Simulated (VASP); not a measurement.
# Al in VASP: further runs, part 3 of 3

VASP 6.6.1.

### 6 Single point, PBEsol

INCAR reads:

```
SYSTEM = Al
PREC = Accurate
ENCUT = 520
EDIFF = 1E-6
ISMEAR = -1
SIGMA = 0.15
LREAL = Auto
LASPH = .TRUE.
NELM = 100
ALGO = Normal
ISIF = 2
LWAVE = .FALSE.
LCHARG = .FALSE.
GGA = PS
NBANDS = 54
```

KPOINTS reads:

```
Automatic mesh
0
G
  2 1 1
  0 0 0
```

POSCAR reads:

```
Al
1.0
    5.7275650000      0.0000000000      0.0000000000
    0.0000000000      8.5913470000      0.0000000000
    0.0000000000      0.0000000000     19.0750000000
Al
24
Direct
    0.2500015277      0.1666676948      0.0524246396
    0.7500045831      0.1666676948      0.0524246396
    0.2500015277      0.5000030845      0.0524246396
    0.7500045831      0.5000030845      0.0524246396
    0.2500015277      0.8333384742      0.0524246396
    0.7500045831      0.8333384742      0.0524246396
   -0.0214401757      0.0082874082      0.1656356488
    0.4867338913     -0.0011406826      0.1492948886
   -0.0123787334      0.3394578289      0.1307313237
    0.4875544843      0.3354654398      0.1528440367
   -0.0393186284      0.6671014452      0.1502437746
    0.5401597363      0.6461384926      0.1675753604
    0.2442399170      0.1813685328      0.2400891219
    0.7068099620      0.2004342276      0.2602201835
    0.2266931934      0.5182656457      0.2487549148
    0.7468095081      0.4904702371      0.2493630406
    0.2513982818      0.8110369654      0.2568912189
    0.7346577472      0.8266107748      0.2901074705
   -0.1247650616      0.0346278645      0.3781965924
    0.4318938327      0.0669627242      0.3532424640
    0.0848178938      0.3365479243      0.3839003932
    0.5757595069      0.3755988438      0.3661651376
   -0.0841718950      0.6636328389      0.3860498034
    0.4130551116      0.6684400013      0.3637693316
```

Potentials or basis: VASP PAW PBE potentials, release 64 (Al).

Run with:

```console
cat potpaw_PBE.64/Al/POTCAR > POTCAR
mpirun -np 1 vasp_std > vasp.out
```

OUTCAR:

```text
SYSTEM = Al
   PREC = Accurate
   ENCUT = 520
   EDIFF = 1E-6
   ISMEAR = -1
   LREAL = Auto
   LASPH = .TRUE.
   NELM = 100
   ISIF = 2
   GGA = PS

 ion  position               nearest neighbor table
   1  0.250  0.167  0.052-   9 2.59   8 2.71  10 2.76   5 2.86   2 2.86   2 2.86   3 2.86   7 2.99

   2  0.750  0.167  0.052-   9 2.51   8 2.79  10 2.83   6 2.86   1 2.86   1 2.86   4 2.86   7 2.87

   3  0.250  0.500  0.052-   9 2.53  10 2.74   4 2.86   4 2.86   5 2.86   1 2.86  11 2.88  12 3.03
[... 16 lines left out ...]
                            17 2.91   7 2.95  18 3.27  12 3.34
  12  0.540  0.646  0.168-  16 2.37  11 2.44  15 2.61  10 2.70  17 2.76   4 2.80   6 2.98  18 3.02
                             3 3.03   8 3.07   5 3.19  11 3.34
  13  0.244  0.181  0.240-  10 2.54   7 2.56  20 2.60  14 2.68   8 2.72   9 2.89  15 2.90  14 3.11
                            21 3.18  17 3.20
  14  0.707  0.200  0.260-  16 2.51  22 2.63  20 2.63  10 2.67  13 2.68  19 2.83   7 2.90   8 3.01
                            13 3.11   9 3.18  18 3.27
  15  0.227  0.518  0.249-  17 2.52  12 2.61  11 2.74  16 2.76  24 2.76  10 2.84  13 2.90  16 2.99
                             9 3.05  21 3.12  22 3.24
  16  0.747  0.490  0.249-  12 2.37  14 2.51  22 2.63  10 2.71  11 2.72  15 2.76   9 2.95  15 2.99
                            18 2.99  23 3.15  24 3.28
  17  0.251  0.811  0.257-  15 2.52  24 2.55  12 2.76  18 2.84   7 2.89  11 2.91   8 2.94  18 3.03
                            20 3.05  13 3.20
  18  0.735  0.827  0.290-  23 2.53  19 2.58  24 2.69  17 2.84  20 2.95  16 2.99  12 3.02  17 3.03
                             7 3.17  14 3.27  11 3.27
  19  0.875  0.035  0.378-  18 2.58  20 2.60  14 2.83  21 2.86  23 3.20  20 3.24
  20  0.432  0.067  0.353-  19 2.60  13 2.60  14 2.63  22 2.79  18 2.95  17 3.05  21 3.11  19 3.24

  21  0.085  0.337  0.384-  22 2.85  19 2.86  22 2.95  23 2.97  20 3.11  15 3.12  13 3.18
  22  0.576  0.376  0.366-  16 2.63  14 2.63  24 2.68  20 2.79  21 2.85  21 2.95  23 3.17  15 3.24

  23  0.916  0.664  0.386-  18 2.53  24 2.88  24 2.91  21 2.97  16 3.15  22 3.17  19 3.20
  24  0.413  0.668  0.364-  17 2.55  22 2.68  18 2.69  15 2.76  23 2.88  23 2.91  16 3.28

  LATTYP: Found a simple orthorhombic cell.
 ALAT       =     5.7275650000
 B/A-ratio  =     1.4999999127
 C/A-ratio  =     3.3303856002

  Lattice vectors:

 A1 = (   5.7275650000,   0.0000000000,   0.0000000000)
 A2 = (   0.0000000000,   8.5913470000,   0.0000000000)
 A3 = (   0.0000000000,   0.0000000000,  19.0750000000)

Analysis of symmetry for initial positions (statically):
=====================================================================
 Subroutine PRICEL returns:
 Original cell was already a primitive cell.

 Routine SETGRP: Setting up the symmetry group for a
 simple orthorhombic supercell.

 Subroutine GETGRP returns: Found  1 space group operations
 (whereof  1 operations were pure point group operations)
 out of a pool of  8 trial point group operations.

The static configuration has the point symmetry C_1 .

Analysis of symmetry for dynamics (positions and initial velocities):
=====================================================================
 Subroutine PRICEL returns:
 Original cell was already a primitive cell.

 Routine SETGRP: Setting up the symmetry group for a
 simple orthorhombic supercell.

 Subroutine GETGRP returns: Found  1 space group operations
 (whereof  1 operations were pure point group operations)
 out of a pool of  8 trial point group operations.

The dynamic configuration has the point symmetry C_1 .

 Subroutine INISYM returns: Found  1 space group operations
 (whereof  1 operations are pure point group operations),
 and found     1 'primitive' translations

[... 109 lines left out ...]
   ISPIN  =      1    spin polarized calculation?
   LNONCOLLINEAR =      F non collinear calculations
   LSORBIT =      F    spin-orbit coupling
   LASPH  =      T    aspherical Exc in radial PAW
   ENCUT  =  520.0 eV  38.22 Ry    6.18 a.u.  10.65 15.97 35.47*2*pi/ulx,y,z
   NELM   =    100;   NELMIN=  2; NELMDL= -5     # of ELM steps
   EDIFF  = 0.1E-05   stopping-criterion for ELM
   LREAL  =      T    real-space projection
   EDIFFG = 0.1E-04   stopping-criterion for IOM
   NSW    =      0    number of steps for IOM
   IBRION =     -1    ionic relax: 0-MD 1-quasi-New 2-CG
   NFREE  =      0    steps in history (QN), initial steepest desc. (CG)
   ISIF   =      2    stress and relaxation
   ISYM   =      2    0-nonsym 1-usesym 2-fastsym
   POTIM  = 0.5000    time-step for ionic-motion
   TEBEG  =    0.0;   TEEND  =   0.0 temperature during run
   PSTRESS=    0.0 pullay stress
   NELECT =      72.0000    total number of electrons
   NUPDOWN=      -1.0000    fix difference up-down
   EMIN   =  10.00;   EMAX   =-10.00  energy-range for DOS
   EFERMI =   0.00;   METHOD = LEGACY
   ISMEAR =    -1;   SIGMA  =   0.15  broadening in eV -4-tet -1-fermi 0-gaus
   EFERMI_NEDOS =   21; number of points for ismear=-14 and -15
   IALGO  =     38    algorithm
   IMIX   =      4    mixing-type and parameters
     AMIX     =   0.40;   BMIX     =  1.00
     AMIX_MAG =   1.60;   BMIX_MAG =  1.00
  volume/ion in A,a.u.               =      39.11       263.93
  Fermi-wavevector in a.u.,A,eV,Ry     =   0.695591  1.314476  6.583129  0.483846
  Thomas-Fermi vector in A             =   1.778405
   LORBIT       =      0    0 simple, 1 ext, 2 COOP (PROOUT), +10 PAW based schemes
   GGA     = PS    functional components
   LHFCALC =     F    Hartree Fock is set to
   AEXX    =    0.0000 exact exchange contribution
   IVDW    =     0    specifies the selected vdW correction
   LEPSILON=     F    determine dielectric tensor
   LRPA    =     F    only Hartree local field effects (RPA)
 non-spin polarized calculation
  energy-cutoff  :      520.00
  volume of cell :      938.63
 maximum number of plane-waves:     25297
 NGX is ok and might be reduce to    48
   NGX = 21   NGY = 31   NGZ = 71

 number of electron      72.0000000 magnetization

 Free energy of the ion-electron system (eV)
  ---------------------------------------------------
  ext. energy  EPLUGINS =         0.00000000
  ---------------------------------------------------
  free energy    TOTEN  =       -87.34383239 eV

  energy without entropy =      -86.63755782  energy(sigma->0) =      -86.99069511

 E-fermi :   0.8986     XC(G=0):  -5.3534

 val. band max:        0.8705905197   @ k =   0.5000   0.0000   0.0000
 cond. band min:       1.0260694275   @ k =   0.0000   0.0000   0.0000
 fundamental gap:      0.1554789078
 Fermi energy:         0.8985768007

 k-point     1 :       0.0000    0.0000    0.0000
  band No.  band energies     occupation
      1      -9.7893      2.00000
      2      -8.2997      2.00000
      3      -7.9244      2.00000
      4      -7.5319      2.00000
      5      -6.4695      2.00000
      6      -6.3865      2.00000
[... 40 lines left out ...]
     47       2.6832      0.00001
     48       2.7896      0.00001

 k-point     2 :       0.5000    0.0000    0.0000
  band No.  band energies     occupation
      1      -8.8475      2.00000
      2      -8.5523      2.00000
      3      -7.3711      2.00000
      4      -7.0935      2.00000
      5      -6.9056      2.00000
      6      -6.5724      2.00000
[... 40 lines left out ...]
     47       2.4671      0.00006
     48       2.5428      0.00003
 [bands above 48 left out]

------------------------ aborting loop because EDIFF is reached ----------------------------------------

  FORCE on cell =-STRESS in cart. coord.  units (eV):
  Direction    XX          YY          ZZ          XY          YZ          ZX
  --------------------------------------------------------------------------------------
  -------------------------------------------------------------------------------------
  Total      -16.6187982     14.6219365      9.8796874      0.1302478     -4.3101792      4.1194649
  in kB      -28.3670623     24.9585667     16.8638975      0.2223235     -7.3571579      7.0316227
  external PRESSURE =       4.4851339 kB  Pullay stress =       0.0000000 kB

 VOLUME and BASIS-vectors are now :
 -----------------------------------------------------------------------------
  energy-cutoff  :      520.00
  volume of cell :      938.63
      direct lattice vectors                 reciprocal lattice vectors
     5.727565000  0.000000000  0.000000000     0.174594265  0.000000000  0.000000000
     0.000000000  8.591347000  0.000000000     0.000000000  0.116396183  0.000000000
     0.000000000  0.000000000 19.075000000     0.000000000  0.000000000  0.052424640

 POSITION                                       TOTAL-FORCE (eV/Angst)
 -----------------------------------------------------------------------------------
      1.43190      1.43190      1.00000         0.089683     -0.397790     -0.543175
      4.29570      1.43190      1.00000        -0.428823     -0.515264     -0.537491
      1.43190      4.29570      1.00000         0.568583      0.734893     -0.345787
      4.29570      4.29570      1.00000        -0.998538      0.504583     -1.047284
      1.43190      7.15950      1.00000        -0.228519     -0.201265      0.080440
      4.29570      7.15950      1.00000        -0.061478      0.152806     -0.250666
[... 16 lines left out ...]
      5.24547      5.70150      7.36390         0.393199     -0.597014      0.172175
      2.36580      5.74280      6.93890         0.120262     -0.379669      0.701877
 -----------------------------------------------------------------------------------
    total drift:                                0.006843      0.004278      0.002570

  FREE ENERGIE OF THE ION-ELECTRON SYSTEM (eV)
  ---------------------------------------------------
  free  energy   TOTEN  =       -87.3438323928 eV

  energy  without entropy=      -86.6375578230  energy(sigma->0) =      -86.99069511
```

Wall time 7.8 min (1 thread of Intel Xeon 8259CL, shared host); peak memory 0.78 GiB.

Results:

```
Free energy            : -87.3438 eV
Largest force          : 3.256 eV/Å
Band gap on the k mesh : zero (bands 36 and 37 overlap by 0.02 eV)
```

Forces in eV/Å, atoms in the order of the input:
```
Al   0.090 -0.398 -0.543
Al  -0.429 -0.515 -0.537
Al   0.569  0.735 -0.346
Al  -0.999  0.505 -1.047
Al  -0.229 -0.201  0.080
Al  -0.061  0.153 -0.251
Al  -0.382 -0.634 -0.499
Al   0.356 -0.412  0.572
Al   0.413 -0.359  2.293
Al   0.177  0.219 -0.669
Al   1.915  0.347  0.106
Al  -2.175  1.743 -1.682
Al  -0.736  0.337  0.977
Al   0.835 -1.231 -0.313
Al  -0.139 -1.525  0.436
Al   0.968  0.052  1.504
Al  -0.264  1.682 -0.225
Al  -0.501  0.684 -1.345
Al   0.890  0.278  0.075
Al  -0.662 -0.587  0.407
Al   0.030  0.141 -0.451
Al  -0.179 -0.037  0.584
Al   0.393 -0.597  0.172
Al   0.120 -0.380  0.702
```

Levels at points of the mesh, in eV from the Fermi level:
```csv
k point,band 32,band 33,band 34,band 35,band 36,band 37,band 38,band 39,band 40,band 41
"(0.00, 0.00, 0.00)",-1.15,-1.01,-0.71,-0.49,-0.16,-0.04,0.13,0.29,0.47,0.58
"(0.50, 0.00, 0.00)",-0.73,-0.60,-0.57,-0.11,-0.03,0.56,0.57,0.63,0.89,0.96
```

Caveat: the k points lie up to 0.73 Å⁻¹ apart; the atoms stand as in a frame of molecular dynamics; the PAW data sets were made with another functional, which shifts forces and pressure a little.

### 7 Summary

| cell | gap on the mesh (eV) | largest force (eV/Å) |
| --- | --- | --- |
| as given, atomic positions A | - | 1.66 |
| as given, atomic positions B | - | 2.12 |
| as given, atomic positions C | none | 1.88 |
| as given, atomic positions D | - | 2.17 |
| as given, atomic positions E | none | 3.26 |

Alike in all rows: task single point; level PBEsol; potentials or basis VASP PAW PBE potentials, release 64 (Al); no spin polarisation; k mesh 2 × 1 × 1; cutoff (eV) 520; smearing fermi-dirac 0.15 eV.

Caveats: all runs use coarse meshes; the PAW data sets were made with another functional, which shifts forces and pressure a little; the atoms stand as in a frame of molecular dynamics (at least some runs).

Total energies depend on the potentials used, so only differences within one code and one set of settings carry meaning.
